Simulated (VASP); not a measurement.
# CuAs (F-43m) in VASP: further runs

Runs on CuAs. Level: PBE. Tasks: single point.

Everything below comes from runs of VASP 6.6.1. Logs are shortened: lines on timing, memory, paths and dates and some standing lists are left out, and cuts for length are marked.

## Step 1: The cell of the first run

It takes space group F-43m (No. 216, cubic). The conventional cell has a = 5.414 Å, b = 5.414 Å, c = 5.414 Å, α = 90.00°, β = 90.00°, γ = 90.00°. Within 3.1 Å of Cu (site symmetry -43m) lie 4 As at 2.34 Å. Within 3.1 Å of As (site symmetry -43m) lie 4 Cu at 2.34 Å.

## Step 2: Single point, PBE (19.84 Å³/atom)

Input file INCAR:

```
SYSTEM = CuAs
  PREC = Accurate
  ENCUT = 600
  EDIFF = 1E-6
  ISMEAR = 0
  SIGMA = 0.05
  LREAL = .False.
  LASPH = .True.
  NELM = 120
  ALGO = Normal
  ISIF = 2
  LWAVE = .False.
  LCHARG = .True.
  GGA = PE
  LELF = .True.
  LVHAR = .True.
  NBANDS = 15
  GGA_COMPAT = .False.
```

Input file KPOINTS:

```
regular mesh
0
Gamma
  12 12 12
  0 0 0
```

Input file POSCAR:

```
CuAs
1.0
    0.0000000000      2.7072305224      2.7072305224
    2.7072305224      0.0000000000      2.7072305224
    2.7072305224      2.7072305224      0.0000000000
Cu As
1 1
Direct
    0.0000000000      0.0000000000      0.0000000000
    0.2500000000      0.2500000000      0.2500000000
```

Potentials or basis: VASP PAW PBE potentials, release 64 (Cu, As).

On the command line:

```console
> cat potpaw_PBE.64/Cu/POTCAR potpaw_PBE.64/As/POTCAR > POTCAR
> mpirun -np 1 vasp_std > vasp.out
```

OUTCAR:

```text
SYSTEM = CuAs
   PREC = Accurate
   ENCUT = 600
   EDIFF = 1E-6
   ISMEAR = 0
   LREAL = .False.
   LASPH = .True.
   NELM = 120
   ISIF = 2
   GGA = PE

 ion  position               nearest neighbor table
   1  0.000  0.000  0.000-   2 2.34   2 2.34   2 2.34   2 2.34
   2  0.250  0.250  0.250-   1 2.34   1 2.34   1 2.34   1 2.34

  LATTYP: Found a face centered cubic cell.
 ALAT       =     5.4144610448

  Lattice vectors:

 A1 = (   0.0000000000,   2.7072305224,   2.7072305224)
 A2 = (   2.7072305224,   0.0000000000,   2.7072305224)
 A3 = (   2.7072305224,   2.7072305224,   0.0000000000)

Analysis of symmetry for initial positions (statically):
=====================================================================
 Subroutine PRICEL returns:
 Original cell was already a primitive cell.

 Routine SETGRP: Setting up the symmetry group for a
 face centered cubic supercell.

 Subroutine GETGRP returns: Found 24 space group operations
 (whereof 24 operations were pure point group operations)
 out of a pool of 48 trial point group operations.

The static configuration has the point symmetry T_d .

Analysis of symmetry for dynamics (positions and initial velocities):
=====================================================================
 Subroutine PRICEL returns:
 Original cell was already a primitive cell.

 Routine SETGRP: Setting up the symmetry group for a
 face centered cubic supercell.

 Subroutine GETGRP returns: Found 24 space group operations
 (whereof 24 operations were pure point group operations)
 out of a pool of 48 trial point group operations.

The dynamic configuration has the point symmetry T_d .

 Subroutine INISYM returns: Found 24 space group operations
 (whereof 24 operations are pure point group operations),
 and found     1 'primitive' translations

----------------------------------------------------------------------------------------

                                     Primitive cell

  volume of cell :      39.6831

  direct lattice vectors                    reciprocal lattice vectors
     0.000000000  2.707230522  2.707230522    -0.184690589  0.184690589  0.184690589
     2.707230522  0.000000000  2.707230522     0.184690589 -0.184690589  0.184690589
     2.707230522  2.707230522  0.000000000     0.184690589  0.184690589 -0.184690589

  length of vectors
     3.828602121  3.828602121  3.828602121     0.319893484  0.319893484  0.319893484

  position of ions in fractional coordinates (direct lattice)
     0.000000000  0.000000000  0.000000000
     0.250000000  0.250000000  0.250000000

  ion indices of the primitive-cell ions
   primitive index   ion index
                 1           1
                 2           2

----------------------------------------------------------------------------------------

 KPOINTS: regular mesh

Automatic generation of k-mesh.
 Grid dimensions read from file:
 generate k-points for:   12   12   12

 Generating k-lattice:

  Cartesian coordinates                     Fractional coordinates (reciprocal lattice)
    -0.015390882  0.015390882  0.015390882     0.083333333  0.000000000  0.000000000
     0.015390882 -0.015390882  0.015390882     0.000000000  0.083333333  0.000000000
     0.015390882  0.015390882 -0.015390882     0.000000000  0.000000000  0.083333333

  Length of vectors
     0.026657790  0.026657790  0.026657790

  Shift w.r.t. Gamma in fractional coordinates (k-lattice)
     0.000000000  0.000000000  0.000000000

 Subroutine IBZKPT returns following result:
 ===========================================

 Found     72 irreducible k-points:

 Following reciprocal coordinates:
            Coordinates               Weight
  0.000000  0.000000  0.000000      1.000000
  0.083333  0.000000  0.000000      8.000000
  0.166667  0.000000  0.000000      8.000000
  0.250000  0.000000  0.000000      8.000000
  0.333333  0.000000  0.000000      8.000000
  0.416667  0.000000  0.000000      8.000000
[... 16 lines left out ...]
  0.500000  0.166667  0.000000     24.000000
 -0.416667  0.166667  0.000000     24.000000
 [... further k-points ...]
   k-points           NKPTS =     72   k-points in BZ     NKDIM =     72   number of bands    NBANDS=     15
   number of dos      NEDOS =    301   number of ions     NIONS =      2
   total plane-waves  NPLWV =  32768
   dimension x,y,z NGX =    32 NGY =   32 NGZ =   32
   dimension x,y,z NGXF=    64 NGYF=   64 NGZF=   64
   ions per type =               1   1
   NGX,Y,Z   is equivalent  to a cutoff of  13.90, 13.90, 13.90 a.u.
   NGXF,Y,Z  is equivalent  to a cutoff of  27.79, 27.79, 27.79 a.u.
 SYSTEM =  CuAs
   PREC   = accura    normal or accurate (medium, high low for compatibility)
   ISTART =      0    job   : 0-new  1-cont  2-samecut
   ICHARG =      2    charge: 1-file 2-atom 10-const
   ISPIN  =      1    spin polarized calculation?
   LNONCOLLINEAR =      F non collinear calculations
   LSORBIT =      F    spin-orbit coupling
   LASPH  =      T    aspherical Exc in radial PAW
   ENCUT  =  600.0 eV  44.10 Ry    6.64 a.u.   7.65  7.65  7.65*2*pi/ulx,y,z
   NELM   =    120;   NELMIN=  2; NELMDL= -5     # of ELM steps
   EDIFF  = 0.1E-05   stopping-criterion for ELM
   LREAL  =      F    real-space projection
   EDIFFG = 0.1E-04   stopping-criterion for IOM
   NSW    =      0    number of steps for IOM
   IBRION =     -1    ionic relax: 0-MD 1-quasi-New 2-CG
   NFREE  =      0    steps in history (QN), initial steepest desc. (CG)
   ISIF   =      2    stress and relaxation
   ISYM   =      2    0-nonsym 1-usesym 2-fastsym
   POTIM  = 0.5000    time-step for ionic-motion
   TEBEG  =    0.0;   TEEND  =   0.0 temperature during run
   PSTRESS=    0.0 pullay stress
   NELECT =      16.0000    total number of electrons
   NUPDOWN=      -1.0000    fix difference up-down
   EMIN   =  10.00;   EMAX   =-10.00  energy-range for DOS
   EFERMI =   0.00;   METHOD = LEGACY
   ISMEAR =     0;   SIGMA  =   0.05  broadening in eV -4-tet -1-fermi 0-gaus
   EFERMI_NEDOS =   21; number of points for ismear=-14 and -15
   IALGO  =     38    algorithm
   IMIX   =      4    mixing-type and parameters
     AMIX     =   0.40;   BMIX     =  1.00
     AMIX_MAG =   1.60;   BMIX_MAG =  1.00
  volume/ion in A,a.u.               =      19.84       133.90
  Fermi-wavevector in a.u.,A,eV,Ry     =   1.209427  2.285485 19.901421  1.462713
  Thomas-Fermi vector in A             =   2.345005
   LORBIT       =      0    0 simple, 1 ext, 2 COOP (PROOUT), +10 PAW based schemes
   GGA     = PE    functional components
   LHFCALC =     F    Hartree Fock is set to
   AEXX    =    0.0000 exact exchange contribution
   IVDW    =     0    specifies the selected vdW correction
   LEPSILON=     F    determine dielectric tensor
   LRPA    =     F    only Hartree local field effects (RPA)
 non-spin polarized calculation
 Gauss-broadening in eV      SIGMA  =   0.05
  energy-cutoff  :      600.00
  volume of cell :       39.68
 maximum number of plane-waves:      1363
   NGX = 15   NGY = 15   NGZ = 15

 number of electron      16.0000010 magnetization

 Free energy of the ion-electron system (eV)
  ---------------------------------------------------
  ext. energy  EPLUGINS =         0.00000000
  ---------------------------------------------------
  free energy    TOTEN  =        -7.79793832 eV

  energy without entropy =       -7.79668450  energy(sigma->0) =       -7.79731141

 E-fermi :   3.8345     XC(G=0):  -9.9738

 val. band max:        3.7988039295   @ k =   0.5000   0.2500   0.0000
 cond. band min:       3.8664137618   @ k =   0.3333   0.2500   0.0000
 fundamental gap:      0.0676098323
 Fermi energy:         3.8345260926

 k-point     1 :       0.0000    0.0000    0.0000
  band No.  band energies     occupation
      1      -8.2346      2.00000
      2      -0.1389      2.00000
      3      -0.1389      2.00000
      4      -0.1389      2.00000
      5       0.7508      2.00000
      6       0.7508      2.00000
      7       6.3271      0.00000
      8       6.3271      0.00000
      9       6.3271      0.00000
     10       8.1018      0.00000
     11      10.7111      0.00000
     12      10.7111      0.00000
     13      10.7111      0.00000
     14      15.3042      0.00000
     15      16.6563      0.00000

 k-point     2 :       0.0833    0.0000    0.0000
  band No.  band energies     occupation
      1      -8.1629      2.00000
      2      -0.1774      2.00000
      3      -0.1245      2.00000
      4      -0.1245      2.00000
      5       0.7475      2.00000
      6       0.7475      2.00000
      7       5.5047      0.00000
      8       6.1990      0.00000
      9       6.1990      0.00000
     10       8.6171      0.00000
     11      10.8088      0.00000
     12      10.8912      0.00000
     13      10.8912      0.00000
     14      15.7445      0.00000
     15      15.9299      0.00000

 k-point     3 :       0.1667    0.0000    0.0000
  band No.  band energies     occupation
      1      -7.9560      2.00000
      2      -0.2886      2.00000
      3      -0.0868      2.00000
      4      -0.0868      2.00000
      5       0.7417      2.00000
      6       0.7417      2.00000
      7       4.1440      0.00000
      8       5.8894      0.00000
      9       5.8894      0.00000
     10       8.9239      0.00000
     11      11.2777      0.00000
     12      11.2777      0.00000
     13      11.4573      0.00000
     14      15.2968      0.00000
     15      15.2968      0.00000
[... 343 lines left out ...]
 k-point    23 :       0.5000    0.1667    0.0000
  band No.  band energies     occupation
      1      -6.7416      2.00000
      2      -0.8384      2.00000
      3      -0.0216      2.00000
      4       0.1041      2.00000
      5       0.7727      2.00000
      6       0.8031      2.00000
      7       1.0792      2.00000
      8       3.6291      2.00000
      9       4.3145      0.00000
     10       9.2832      0.00000
     11      11.0819      0.00000
     12      12.4956      0.00000
     13      13.7491      0.00000
     14      16.3133      0.00000
     15      18.4874      0.00000

 k-point    24 :      -0.4167    0.1667    0.0000
  band No.  band energies     occupation
      1      -6.7071      2.00000
      2      -0.8163      2.00000
      3      -0.0656      2.00000
      4       0.1003      2.00000
      5       0.7654      2.00000
      6       0.7705      2.00000
      7       1.0583      2.00000
      8       3.3968      2.00000
      9       4.5211      0.00000
     10       9.4153      0.00000
     11      11.0406      0.00000
     12      12.2601      0.00000
     13      14.6053      0.00000
     14      16.4146      0.00000
     15      17.0298      0.00000

 [... further k-points ...]

------------------------ aborting loop because EDIFF is reached ----------------------------------------

  FORCE on cell =-STRESS in cart. coord.  units (eV):
  Direction    XX          YY          ZZ          XY          YZ          ZX
  --------------------------------------------------------------------------------------
  -------------------------------------------------------------------------------------
  Total        0.4393045      0.4393045      0.4393045     -0.0000000      0.0000000      0.0000000
  in kB       17.7366047     17.7366047     17.7366047     -0.0000000      0.0000000      0.0000000
  external PRESSURE =      17.7366047 kB  Pullay stress =       0.0000000 kB

 VOLUME and BASIS-vectors are now :
 -----------------------------------------------------------------------------
  energy-cutoff  :      600.00
  volume of cell :       39.68
      direct lattice vectors                 reciprocal lattice vectors
     0.000000000  2.707230522  2.707230522    -0.184690589  0.184690589  0.184690589
     2.707230522  0.000000000  2.707230522     0.184690589 -0.184690589  0.184690589
     2.707230522  2.707230522  0.000000000     0.184690589  0.184690589 -0.184690589

 POSITION                                       TOTAL-FORCE (eV/Angst)
 -----------------------------------------------------------------------------------
      0.00000      0.00000      0.00000         0.000000     -0.000000      0.000000
      1.35362      1.35362      1.35362        -0.000000      0.000000     -0.000000
 -----------------------------------------------------------------------------------
    total drift:                                0.000000      0.000000      0.000000

  FREE ENERGIE OF THE ION-ELECTRON SYSTEM (eV)
  ---------------------------------------------------
  free  energy   TOTEN  =        -7.7979383202 eV

  energy  without entropy=       -7.7966844950  energy(sigma->0) =       -7.79731141
```

Run time: 57 s. Hardware: 1 thread of Intel Xeon 8481C, shared host; peak memory 0.21 GiB.

Results:

```
Free energy            : -7.7979 eV
Pressure               : 1.8 GPa
Band gap on the k mesh : zero (bands 8 and 9 overlap by 3.74 eV)
```

Levels at points of the mesh, in eV from the Fermi level:
| k point | band 5 | band 6 | band 7 | band 8 | band 9 | band 10 | band 11 | band 12 |
| --- | --- | --- | --- | --- | --- | --- | --- | --- |
| (0.00, 0.00, 0.00) | -3.08 | -3.08 | 2.49 | 2.49 | 2.49 | 4.27 | 6.88 | 6.88 |
| (0.50, 0.00, 0.00) | -3.04 | -3.04 | -2.87 | 1.08 | 1.08 | 4.63 | 7.46 | 7.46 |
| (0.50, 0.50, 0.00) | -3.01 | -2.97 | -2.57 | -0.97 | -0.97 | 3.87 | 4.69 | 14.01 |

## Step 3: Single point, PBE

This run uses another cell than the first one, of 14.60 Å³/atom.

Input file INCAR:

```
  PREC = Accurate
  ENCUT = 600
  EDIFF = 1E-6
  ISMEAR = 0
  SIGMA = 0.05
  LREAL = False
  LASPH = True
  NELM = 120
  ALGO = Normal
  ISIF = 2
  LWAVE = False
  LCHARG = False
  GGA = PE
  NBANDS = 15
  GGA_COMPAT = False
```

Input file KPOINTS:

```
Automatic mesh
0
Gamma
  12 12 12
```

Input file POSCAR:

```
CuAs
1.0
    0.0000000000      2.4442039861      2.4442039861
    2.4442039861      0.0000000000      2.4442039861
    2.4442039861      2.4442039861      0.0000000000
Cu As
1 1
Direct
    0.0000000000      0.0000000000      0.0000000000
    0.2500000000      0.2500000000      0.2500000000
```

Potentials or basis: VASP PAW PBE potentials, release 64 (Cu, As).

On the command line:

```console
> cat potpaw_PBE.64/Cu/POTCAR potpaw_PBE.64/As/POTCAR > POTCAR
> mpirun -np 1 vasp_std > vasp.out
```

Wall time 39 s (1 thread of Intel Xeon 8481C, shared host); peak memory 0.18 GiB.

It converged, with:

| Property | Result |
| --- | --- |
| Free energy | -6.4395 eV |
| Pressure | 51.8 GPa |
| Band gap on the k mesh | zero (bands 8 and 9 overlap by 5.60 eV) |

Levels at points of the mesh, in eV from the Fermi level:
```tsv
k point	band 4	band 5	band 6	band 7	band 8	band 9	band 10	band 11	band 12	band 13
(0.00, 0.00, 0.00)	-5.59	-4.38	-4.38	3.72	3.72	3.72	6.64	7.45	7.45	7.45
(0.50, 0.00, 0.00)	-5.37	-4.29	-4.29	-3.95	1.52	1.52	6.10	8.07	8.07	10.59
(0.50, 0.50, 0.00)	-4.73	-4.35	-4.19	-3.41	-1.57	-1.57	4.08	4.97	16.90	17.42
```

Caveat: the cell stands under pressure.

The gap in the log of VASP goes by the Fermi energy; the results here count the filled bands.